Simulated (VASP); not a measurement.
Here is the system:

```xyz
6
Lattice="4.0075 0.0000 0.0000 -2.0038 3.4706 0.0000 0.0000 0.0000 4.8257" Properties=species:S:1:pos:R:3 pbc="T T T"
Fe     0.0000     0.0000     0.0000
Fe     0.0000     0.0000     2.4129
Fe     2.0038     1.1569     3.6193
Fe     0.0000     2.3137     1.2064
Ge     2.0038     1.1569     1.2064
Ge     0.0000     2.3137     3.6193
```

Method: LDA (Ceperley-Alder, Perdew-Zunger), VASP's LDA PAW potentials (set 64) (plane waves; VASP). Run with 400 eV cut-off, 10×10×7 Γ-centred mesh, tetrahedra with Blöchl corrections, potentials Fe Ge_d.

The run has a spin-polarised start.

Question: What does the run give for the cell moment, energy per atom (σ→0), band gap (on the k-mesh) with the smallest direct gap where there is one?

Answer: 
The band gap (on the k-mesh) comes out as none (metal, semimetal or under 0.01 eV). The cell moment is 5.87 μB and the energy per atom (σ→0) comes out as -8.017 eV/atom.

Question: Give the moment on each site (PAW-sphere projection).

Answer: 
```
site  moment (μB)
----  -----------
Fe1          1.99
Fe2          1.99
Fe3          0.96
Fe4          0.96
Ge5         -0.04
Ge6         -0.04
```

Only differences to runs with the same potentials and settings are physical.

The structure comes from a computed database's Fe2Ge entry (P6_3/mmc); how it stands against other phases isn't given here. It was relaxed first, which changed the volume by -9 %.
